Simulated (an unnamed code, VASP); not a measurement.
# SnSe2 in two plane-wave programs, part 2 of 2

One calculation is typed for both programs; each brings its own data sets. How far apart do they land? The cell is taken from a series of runs on this material, whose earlier steps may have relaxed, scaled, displaced or heated it; both programs get it as it stands.

VASP 6.6.1 and the unnamed code.

So far: The structure; VASP: zone-centre phonons, PBE.

### Step 3. The unnamed code: zone-centre phonons, PBE

Level of this step: the unnamed code beside VASP: Kohn-Sham DFT, plane waves, PBE (unnamed code).

The unnamed code runs on its PAW soft_1 files.

The same cell, functional, mesh and smearing now go to the unnamed code, which takes its cutoff from its data sets.

input.yaml

```yaml
crystal:
  lattice:
    - [3.9839046356, 0.0, 0.0]
    - [-1.9919523178, 3.4501626207, 0.0]
    - [0.0, 0.0, 30.46]
  atoms:
    - { symbol: Sn, position: [0.3333333333, 0.6666666667, 0.3282994091] }
    - { symbol: Se, position: [0.6666666667, 0.3333333333, 0.3844619528] }
    - { symbol: Se, position: [0.6666666667, 0.3333333333, 0.2721368654] }
  periodic: [true, true, false]
kpoints:
  mp_grid: { grid: [12, 12, 1] }
hamiltonian:
  xc: pbe
  pseudopotentials: { kind: paw, paw: { folder: soft_1 } }
scf:
  occupations: { method: gaussian, width: 0.1 }
output:
  eigenvalues: true
phonons:
  method: dfpt
```

Launch:

```bash
$ dft run input.yaml --threads 4 --pin off --max-ram 16384MiB --backend cpu --events-out ev --progress --plain --runs-dir out
```

Numbers of over 12 decimals in the logs are rounded to 6 here.

What it wrote:

```text
Warning: crystal.symmetry: narrowed to the stabiliser of the run's FFT grids — unitary ops 12 → 6. A phonons.method: dfpt run fills in the rows of the dynamical matrix that it does not solve by its symmetry operations, which is exact only for operations that map its FFT grids onto themselves: filled in by any other, the frequencies could depend on the order in which like atoms are typed, or, by more than the grids' own error, on where the crystal sits among the grids' points. Excluded: 6 operations. The run can therefore solve more perturbations, solve them on more k-points, or both, and cost more. [rest of the remark cut]
Engine: dft, aarch64-unknown-linux-gnu
Pseudopotentials: kind: paw
Pseudopotential: Sn, paw, valence charge 14, recommended cutoff 420 eV (normal), soft_1/Sn.paw
Pseudopotential: Se, paw, valence charge 16, recommended cutoff 420 eV (normal), soft_1/Se.paw
Functional definition: PBE
  parameter kappa = 0.804
  parameter beta = 0.066725
  exchange = pbe_x(kappa = kappa, mu = beta*pi^2/3)
  correlation = pbe_c(beta = beta)
Crystal: 3 atoms, lattice volume = 418.676 Å³
Basis set: ecut = 420 eV, 8273 PW (Γ), exchange–correlation on 54×54×432 points (8 copies of the dense FFT grid, shifted against one another)
Bands: 28, of which v1, the nominal top of the filled ones, is band 23 counted from 1 (22 counted from 0)
Symmetry: 12 space group operations
k-points: 43 of 144 (irreducible under 2 space group operations, time reversal used)
Non-local potential: Sn, projectors of the file, l = 0: 2, l = 1: 2, l = 2: 2, l = 3: 1
Non-local potential: Se, projectors of the file, l = 0: 2, l = 1: 2, l = 2: 3, l = 3: 1
PAW form: soft (Blöchl's): semilocal exchange-correlation on the pseudo side does not see the compensation charge
PAW one-centre angular grid: Sn, 590 points (default); XC on 64 Gauss nodes
PAW one-centre angular grid: Se, 590 points (default); XC on 64 Gauss nodes
Initial density: superposition of atomic densities (neutral atoms: chi_scale 0, normalization atom)
Initial wavefunctions: pseudopotential atomic-orbital guess
Functional: x = pbe(κ = 0.804, μ = 0.219515), c = pbe(β = 0.066725)
SCF iter   1: F=—  HF=-16962.946115 eV  |F-HF|=—  |Δ(HF+E_count)|=         —  Δρ=1.32e-2  dr2=1.53e0  ethr=3.10e-3  ⟨swp⟩=14.0  Hψ=7734  notcnv=0
preconditioner: auto → Resta (q_TF=auto, 1.888 Å⁻¹)  ε∞=1.6  [insulator: Δε(μ)=0.404 eV  Ē_g=9.132 eV  σ=0.100 eV  W_gap=1.00  n_scr=48 (ndim 8)  ℏωp=7.3 eV  f_vac=0.764  D(μ)=0.01/eV (n_scr^D=0)  ε∞_Penn≈1.6  vacuum switching on, ρ_ref=6.0e-3 e/Å³]
SCF iter   2: F=—  HF=-16962.582281 eV  |F-HF|=—  |Δ(HF+E_count)|=   3.64e-1  Δρ=5.73e-3  dr2=2.27e-1  ethr=3.10e-3  ⟨swp⟩=4.2  Hψ=2590  notcnv=0  defer=35
preconditioner: auto → LDOS  [metal: Δε(μ)=0.105 eV  Ē_g=8.851 eV  σ=0.100 eV  W_gap=0.45  n_scr=48 (ndim 8)  ℏωp=7.3 eV  f_vac=0.766  D(μ)=1.45/eV (n_scr^D=6)  β→1.0]
SCF iter   3: F=—  HF=-16962.542847 eV  |F-HF|=—  |Δ(HF+E_count)|=   3.94e-2  Δρ=2.12e-3  dr2=3.00e-2  ethr=4.92e-4  ⟨swp⟩=4.1  Hψ=3053  notcnv=0  defer=30
SCF iter   4: F=—  HF=-16962.540710 eV  |F-HF|=—  |Δ(HF+E_count)|=   2.14e-3  Δρ=7.30e-4  dr2=3.87e-3  ethr=6.52e-5  ⟨swp⟩=3.5  Hψ=2679  notcnv=0  defer=30
SCF iter   5: F=—  HF=-16962.539999 eV  |F-HF|=—  |Δ(HF+E_count)|=   7.11e-4  Δρ=1.80e-4  dr2=1.78e-4  ethr=8.41e-6  ⟨swp⟩=2.9  Hψ=1765  notcnv=0  defer=30
SCF iter   6: F=—  HF=-16962.540044 eV  |F-HF|=—  |Δ(HF+E_count)|=   4.45e-5  Δρ=3.35e-5  dr2=7.63e-6  ethr=3.87e-7  ⟨swp⟩=3.2  Hψ=2336  notcnv=0  defer=30
SCF iter   7: F=—  HF=-16962.540046 eV  |F-HF|=—  |Δ(HF+E_count)|=   2.32e-6  Δρ=5.57e-6  dr2=1.57e-7  ethr=1.66e-8  ⟨swp⟩=3.8  Hψ=2542  notcnv=0  defer=30
SCF iter   8: F=—  HF=-16962.540086 eV  |F-HF|=—  |Δ(HF+E_count)|=   4.04e-5  Δρ=1.47e-6  dr2=1.29e-8  ethr=3.41e-10  ⟨swp⟩=2.9  Hψ=2454  notcnv=0  defer=30
SCF iter   9: F=—  HF=-16962.540086 eV  |F-HF|=—  |Δ(HF+E_count)|=   3.82e-8  Δρ=2.59e-7  dr2=3.44e-10  ethr=2.81e-11  ⟨swp⟩=3.7  Hψ=2439  notcnv=0  defer=30
SCF iter  10: F=-16962.540086 eV  HF=-16962.540086 eV  |F-HF|=5.53e-10  |Δ(HF+E_count)|=   4.14e-9  Δρ=3.97e-8  dr2=7.29e-12  ethr=1.00e-12  ⟨swp⟩=17.5  Hψ=9415  notcnv=0
SCF 1 converged in 10 iterations: F = -16962.540086 eV  dr2 = 7.29e-12
  greatest PAW one-centre occupation: 1.000 electrons in one spin orbital (limit 2), on the Se atom at site 1 (counted from 0), in its partial waves of l = 2
DFPT response loops at Γ: preconditioner auto → none (partly filled bands, converged f_vac=0.768); β = 0.50; Broyden in place of MSR1
SCF converged after 10 iterations
Free energy (F): -16962.540086 eV
Harris-Foulkes:  -16962.540086 eV  (|F-HF|=5.53e-10)
Internal energy: -16962.535497 eV  (E = F + TS)
E sigma→0 (E₀):  -16962.537792 eV
Entropy (-TS):   -0.004589 eV (-1.530 meV/atom)
Fermi energy:    -5.877859 eV
--- Per-component energies (eV) ---
  E_band       = -1506.651455
  E_kinetic    = 384.760948
  E_local      = -88643.418045  (includes V_loc(G=0)·N_el)
  E_nonlocal   = -563.581546
  E_hartree    = 44137.613162
  E_xc         = -292.724173
  E_vxc        = -256.550969  (∫ρ·V_xc dr)
  E_paw        = -8631.493045  (= ΣΔE_a)
  E_vpaw       = -703.087509  (= ΣTr[D̂ρ^β])
  E_aug_tail   = -0.000427  (compensation charges beyond the density's cutoff)
  E_ewald      = 36646.307629
  E_smearing   = -0.004589  (= −TS)
  E_closure    = -0.000000  (closes the sum)
  Σ components = -16962.540086   (vs F -16962.540086, Δ=0.00e0)
--- Band table (eV; the first three rows and the last of 43) ---
  k-point 0: bands = [... 19 lower, -6.8595, -6.8595, -6.0033, -6.0033, -5.7934, -2.8178, -2.2042, -2.2042, ... 1 higher]
  k-point 1: bands = [... 19 lower, -7.0918, -6.9700, -6.3021, -6.0456, -5.3581, -2.4635, -2.4285, -2.0682, ... 1 higher]
  k-point 2: bands = [... 19 lower, -7.4214, -7.2406, -6.6003, -6.1567, -4.9936, -2.7414, -1.8277, -1.7583, ... 1 higher]
  k-point 42: bands = [... 19 lower, -8.9779, -8.9221, -7.3427, -6.0713, -5.0205, -2.8265, -1.3270, -0.7518, ... 1 higher]
--- Phonons (Γ-DFPT): 6 representative perturbations + reference, on 43 of 144 k-points (Σ response iterations 23) ---
  ASR residual: 1.293e-4 → 0.000e0 eV/Å²; symmetrization residual: 1.745e-5 eV/Å²
  The last average, over the group as it would stand without the narrowing to the FFT grids, took up to 6.886e-6 eV/Å² of the zone centre's force constants
  ASR residual per site (eV/Å²): 1.29e-4 3.42e-5 3.83e-5
  Γ frequencies (cm⁻¹): -101.48 -101.48 0.00 0.00 0.00 111.42 111.42 193.21 207.57
  non-analytic LO–TO correction: not included (Born effective charges unavailable; polar crystals: no LO–TO splitting at Γ)
```

Wall time 1.9 min (4 threads of Arm Neoverse V1, shared host); peak memory 2 GiB.

### Step 4. Comparison

Known differences besides the potentials themselves: the unnamed code cuts the interaction across the vacuum, VASP repeats the sheet without a dipole correction; the data sets hold 46 valence electrons in the unnamed code (on its PAW soft_1 files) and 26 in VASP; the cutoff is 420 eV in the unnamed code and 500 eV in VASP. Total energies have different zeros and are not compared.

Compared:

```csv
quantity,unnamed code,VASP,difference
"optical mode 1 to 2 (imaginary, printed as negative) (cm⁻¹)",-101.5,-101.4,-0.1
optical mode 3 to 4 (cm⁻¹),111.4,111.3,+0.15 %
optical mode 5 (cm⁻¹),193.2,193.2,-0.01 %
optical mode 6 (cm⁻¹),207.6,207.9,-0.18 %
```

Modes are paired by rising frequency, not by their patterns, so a pair may set unlike modes beside each other; they are those without the splitting of longitudinal modes. Where the cell holds vacuum, a pressure given here is an average over it and none of the material.

### Step 5. Results

```
r.m.s. difference of the optical zone-centre modes, each program's sorted by frequency (zone-centre phonons, PBE) : 0.18 cm⁻¹
```

What this shows: The r.m.s. difference of the optical zone-centre modes, each program's sorted by frequency is 0.18 cm⁻¹ (zone-centre phonons, PBE). The data sets hold unlike numbers of valence electrons (46 in the unnamed code and 26 in VASP), so part of the differences may come from the potentials. How closely two codes agree says nothing of how well the functional describes the real material.

[Lines on the potential files, build, host, timing and source positions are cut from VASP's logs without a mark.]

[Logs are printed without paths, hosts, clocks, repeated set-up lines and the standing remarks that a program may print on its own settings, such as how far it seeks lower states.]

[Hosts, paths, dates, database ids (printed as entryN), source tags and the programs' standing remarks are cut or masked in the printed files.]

[VASP runs that did not converge can be left out without a line of their own.]
